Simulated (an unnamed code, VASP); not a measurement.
# GaI3 in two plane-wave programs, part 2 of 2

Aim: how closely do two programs agree when they are given the same cell, functional and k mesh? The cell is generated by rule, not measured, and may not be a known phase. The two relaxations start from unlike cells of this crystal (the structure described is the unnamed code's start), so only their ends are compared.

VASP 6.6.1 and the unnamed code.

So far: Set-up; VASP: relaxation of cell and atoms, PBEsol.

The structure was built from a prototype and need not be the compound's stable phase.

**3. The unnamed code: relaxation of cell and atoms, PBEsol**

Level of this step: the unnamed code beside VASP: Kohn-Sham DFT, plane waves, PBEsol (unnamed code).

The unnamed code runs on its default PAW (the set named soft_2) files.

Its own start cell and the same functional, mesh and smearing now go to the unnamed code, which takes its cutoff from its data sets.

File input.yaml:

```yaml
crystal:
  lattice:
    - [5.5866885338, 0.0, 0.0]
    - [0.0, 5.5866885338, 0.0]
    - [0.0, 0.0, 5.5866885338]
  atoms:
    - { symbol: Ga, position: [0.0620063495, -0.0620063495, -0.0620063495] }
    - { symbol: I, position: [0.5121405919, 0.0231038516, 0.0231038516] }
    - { symbol: I, position: [-0.0231038516, 0.4878594081, 0.0231038516] }
    - { symbol: I, position: [-0.0231038516, 0.0231038516, 0.4878594081] }
kpoints:
  mp_grid: { grid: [8, 8, 8] }
hamiltonian:
  xc: pbesol
scf:
  occupations: { method: methfessel_paxton, width: 0.15 }
output:
  forces: true
  stress: true
  eigenvalues: true
relax:
  adjacent_minimum: "off"
  f_tol: 0.002
  max_steps: 120
  cell: { stress_tol: 0.03 }
```

Launch:

```console
dft run input.yaml --threads 4 --pin off --max-ram 7168MiB --backend cpu --events-out ev --progress --plain --runs-dir out
```

Numbers of over 12 decimals in the logs are rounded to 6 here.

Log:

```text
Engine: dft, aarch64-unknown-linux-gnu
Pseudopotentials: kind: paw
Pseudopotential: Ga, paw, valence charge 13, recommended cutoff 420 eV (normal), Ga.paw
Pseudopotential: I, paw, valence charge 17, recommended cutoff 420 eV (normal), I.paw
Functional definition: PBEsol
  exchange = pbesol_x
  correlation = pbesol_c
Crystal: 4 atoms, lattice volume = 174.367 Å³
Basis set: ecut = 420 eV, 3407 PW (Γ), exchange–correlation on 80×80×80 points (8 copies of the dense FFT grid, shifted against one another)
Bands: 39, of which v1, the nominal top of the filled ones, is band 32 counted from 1 (31 counted from 0)
Symmetry: 6 space group operations
Space group: R3m (ITA 160), of the structure as read, at distance tolerance 5.6e-5 Å
k-points: 65 of 512 (time reversal used)
Non-local potential: Ga, projectors of the file, l = 0: 2, l = 1: 2, l = 2: 3, l = 3: 1
Non-local potential: I, projectors of the file, l = 0: 2, l = 1: 2, l = 2: 2, l = 3: 2
PAW form: soft (Blöchl's): semilocal exchange-correlation on the pseudo side does not see the compensation charge
PAW frozen core: Ga, regenerated for the run's functional, and the local potential with it (the file was generated under x = pbe(κ = 0.804, μ = 0.219515), c = pbe(β = 0.066725))
PAW frozen core: I, regenerated for the run's functional, and the local potential with it (the file was generated under x = pbe(κ = 0.804, μ = 0.219515), c = pbe(β = 0.066725))
PAW one-centre angular grid: Ga, 590 points (default); XC on 64 Gauss nodes
PAW one-centre angular grid: I, 590 points (default); XC on 64 Gauss nodes
Initial density: superposition of atomic densities (neutral atoms: chi_scale 0, normalization atom), corrected by the library's trained network
Initial wavefunctions: pseudopotential atomic-orbital guess
Functional: x = pbesol(κ = 0.804, μ = 0.123457), c = pbesol(β = 0.046)
SCF iter   1: F=—  HF=-26040.741989 eV  |F-HF|=—  |Δ(HF+E_count)|=         —  Δρ=2.34e-3  dr2=7.09e-3  ethr=1.77e-3  ⟨swp⟩=8.5  Hψ=11640  notcnv=0  defer=16
preconditioner: auto → LDOS  [metal: Δε(μ)=0.004 eV  Ē_g=12.832 eV  σ=0.150 eV  W_gap=0.02  n_scr=32 (ndim 8)  ℏωp=16.4 eV  f_vac=0.261  D(μ)=3.68/eV (n_scr^D=26)  β→1.0]
SCF iter   2: F=—  HF=-26040.740449 eV  |F-HF|=—  |Δ(HF+E_count)|=   1.54e-3  S|Δr|=    0.00e0  Δρ=8.47e-4  dr2=1.47e-3  ethr=1.11e-5  ⟨swp⟩=3.0  Hψ=5662  notcnv=0  defer=20
SCF iter   3: F=—  HF=-26040.740133 eV  |F-HF|=—  |Δ(HF+E_count)|=   3.16e-4  S|Δr|=    0.00e0  Δρ=5.77e-4  dr2=3.55e-4  ethr=2.29e-6  ⟨swp⟩=2.0  Hψ=4504  notcnv=0  defer=20
SCF iter   4: F=—  HF=-26040.739842 eV  |F-HF|=—  |Δ(HF+E_count)|=   2.90e-4  S|Δr|=    0.00e0  Δρ=1.59e-4  dr2=4.17e-5  ethr=5.54e-7  ⟨swp⟩=2.0  Hψ=3255  notcnv=0  defer=20
SCF iter   5: F=—  HF=-26040.739837 eV  |F-HF|=—  |Δ(HF+E_count)|=   5.76e-6  S|Δr|=    0.00e0  Δρ=4.65e-5  dr2=3.73e-6  ethr=6.51e-8  ⟨swp⟩=2.0  Hψ=4504  notcnv=0  defer=20
SCF iter   6: F=—  HF=-26040.739835 eV  |F-HF|=—  |Δ(HF+E_count)|=   1.33e-6  S|Δr|=    0.00e0  Δρ=1.14e-5  dr2=2.25e-7  ethr=5.83e-9  ⟨swp⟩=2.0  Hψ=3529  notcnv=0  defer=20
SCF iter   7: F=-26040.739835 eV  HF=-26040.739835 eV  |F-HF|=3.27e-8  |Δ(HF+E_count)|=   6.90e-8  S|Δr|=    0.00e0  Δρ=4.60e-6  dr2=4.61e-8  ethr=1.56e-10  ⟨swp⟩=12.2  Hψ=11740  notcnv=0
SCF 1 converged in 7 iterations: F = -26040.739835 eV  dr2 = 4.61e-8
  greatest PAW one-centre occupation: 0.999 electrons in one spin orbital (limit 2), on the I atom at site 2 (counted from 0), in its partial waves of l = 2
relax step   1: F+E_penalty+E_count = -26040.73983531 eV  Δ(F+E_penalty+E_count) = +0.000e0 eV  max|allowed force component| = 2.077e-1 eV/Å  Δτ_max = 0.0000 Å  P = +0.473 GPa  Ω = 174.367 Å³  (7 SCF iters, dr2 threshold 1.00e-7 eV, accepted)
[...]
relax step  16: F+E_penalty+E_count = -26041.30842536 eV  Δ(F+E_penalty+E_count) = +3.220e-5 eV  max|allowed force component| = 1.149e-3 eV/Å  Δτ_max = 0.0010 Å  P = +0.003 GPa  Ω = 240.432 Å³  energy of the carried Pulay correction = -1.994e-3 eV  (9 SCF iters, accepted)
[...]
relax step  17: F+E_penalty+E_count = -26041.31015691 eV  Δ(F+E_penalty+E_count) = -1.732e-3 eV  max|allowed force component| = 1.143e-3 eV/Å  Δτ_max = 0.0000 Å  P = +0.001 GPa  Ω = 240.432 Å³  stress off target by 8.60e-3 GPa  SCF on the basis re-selected at this cell (its energy is not comparable with the rows above)  (10 SCF iters)
basis re-selected at this cell: Δ(F+E_penalty+E_count) = -1.732e-3 eV, ΔP = -0.002 GPa vs the last step (what re-selecting the basis moved, of the pressure what is left beyond the Pulay correction that the steps carried, after the strain that the cell walked since its last selection, with what the two solves' SCF thresholds leave and, on support functions, any second-order correction that the steps lacked; it is no m [...]
SCF converged after 10 iterations
Stability not checked: this state was not tested for a lower state beside it, because cold or Methfessel-Paxton smearing, or corrected tetrahedra, fill the levels in a way that the test cannot read (fill_not_monotonic; see scf.lower_state_search)
Free energy (F): -26041.310157 eV
Harris-Foulkes:  -26041.310157 eV  (|F-HF|=1.09e-11)
Internal energy: -26041.310157 eV  (E = F + TS)
E sigma→0 (E₀):  -26041.310157 eV
Fermi energy:    1.323943 eV
Step filling:    the computed levels leave a gap of 1.6856 eV = 11.2 smearing widths at the electron count; against every level under it full and every level over it empty, smearing changes F+E_penalty+E_count by +3.59e-15 meV and its σ→0 estimate by -5.48e-14 meV
--- Per-component energies (eV) ---
  E_band       = -1526.964953
  E_kinetic    = 680.295279
  E_local      = -11087.145617  (includes V_loc(G=0)·N_el)
  E_nonlocal   = 160.251051
  E_hartree    = 5410.749232
  E_xc         = -446.531649
  E_vxc        = -438.544547  (∫ρ·V_xc dr)
  E_paw        = -16159.824666  (= ΣΔE_a)
  E_vpaw       = -1663.319459  (= ΣTr[D̂ρ^β])
  E_aug_tail   = -0.000102  (compensation charges beyond the density's cutoff)
  E_ewald      = -4601.203090
  E_core_change = 2.099404  (= ΣΔE_core)
  E_smearing   = 0.000000  (= −TS)
  E_closure    = 0.000000  (closes the sum)
  Σ components = -26041.310157   (vs F -26041.310157, Δ=0.00e0)
--- Forces (eV/Å), atoms counted from 1 ---
  atom   1  Ga    -0.00114333     0.00114333     0.00114333
  atom   2  I      0.00060738    -0.00026820    -0.00026820
  atom   3  I      0.00026820    -0.00060738    -0.00026820
  atom   4  I      0.00026820    -0.00026820    -0.00060738
  max |Σ_I F_I| component: 4.39e-7 eV/Å
--- Stress (GPa, compression-positive) ---
        0.001072      -0.003764      -0.003764
       -0.003764       0.001072       0.003764
       -0.003764       0.003764       0.001072
  P = ⅓ Tr σ = 0.0011 GPa (0.011 kbar)
--- Band table (eV; the first three rows and the last of 65) ---
  k-point 0: bands = [... 28 lower, -0.4401, -0.0080, -0.0080, 0.2257, 2.1649, 3.3001, 5.3767, 6.1038, ... 3 higher]
  k-point 1: bands = [... 28 lower, -0.4362, -0.0813, -0.0397, 0.1917, 2.3533, 3.3749, 5.4832, 6.1211, ... 3 higher]
  k-point 2: bands = [... 28 lower, -0.4794, -0.1806, -0.1454, 0.1363, 2.7824, 3.5628, 5.7606, 6.1739, ... 3 higher]
  k-point 64: bands = [... 28 lower, -0.3426, 0.1634, 0.1634, 0.4793, 2.4361, 4.1812, 6.1278, 6.1278, ... 3 higher]
--- Relaxed structure (15 steps of the walk, 14 accepted, 2 SCFs on fresh bases) ---
  F+E_penalty+E_count = -26041.31015691 eV   max|allowed force component| = 1.143e-3 eV/Å   (the final SCF, on the basis selected at the relaxed cell)
  cell:  # Å, volume = 240.4317 Å³
    - [6.234667, -0.325833, -0.325833]
    - [-0.325833, 6.234667, 0.325833]
    - [-0.325833, 0.325833, 6.234667]
  atoms:
    - { symbol: Ga, position: [0.132611, -0.132611, -0.132611] }
    - { symbol: I, position: [0.472384, 0.038527, 0.038527] }
    - { symbol: I, position: [-0.038527, 0.527616, 0.038527] }
    - { symbol: I, position: [-0.038527, 0.038527, 0.527616] }
```

The job ended after 4.8 min (4 threads of Arm Neoverse V2, shared host).

**4. Side by side**

Known differences besides the potentials themselves: the data sets hold 64 valence electrons in the unnamed code (on its default PAW (the set named soft_2) files) and 34 in VASP; the cutoff is 420 eV in the unnamed code and 500 eV in VASP; the unnamed code makes its cores anew for this functional, VASP keeps those of its PBE data sets; the unnamed code adds a Pulay correction to the stress that steers its cell, VASP none. Total energies have different zeros and are not compared.

The two programs side by side:

| quantity | unnamed code | VASP | difference |
| --- | --- | --- | --- |
| volume (Å³) | 240.43 | 241.09 | -0.27 % |
| edge a after relaxation, in the typed setting (Å) | 6.252 | 6.259 | -0.12 % |

**5. Outcome**

| Property | Result |
| --- | --- |
| difference in volume (relaxation of cell and atoms, PBEsol) | -0.27 % |

What this shows: The difference in volume is -0.27 % (relaxation of cell and atoms, PBEsol), within the 1.2 % picked in this series as the mark of a large difference, as far as the stopping tolerances let one tell. The data sets hold unlike numbers of valence electrons (64 in the unnamed code and 34 in VASP), so part of the differences may come from the potentials. How closely two codes agree says nothing of how well the functional describes the real material.

[Lines on the potential files, build, host, timing and source positions are cut from VASP's logs without a mark.]

[Logs are printed without paths, hosts, clocks, repeated set-up lines and the standing remarks that a program may print on its own settings, such as how far it seeks lower states.]

[Hosts, paths, dates, database ids (printed as entryN), source tags and the programs' standing remarks are cut or masked in the printed files.]

[VASP runs that did not converge can be left out without a line of their own.]
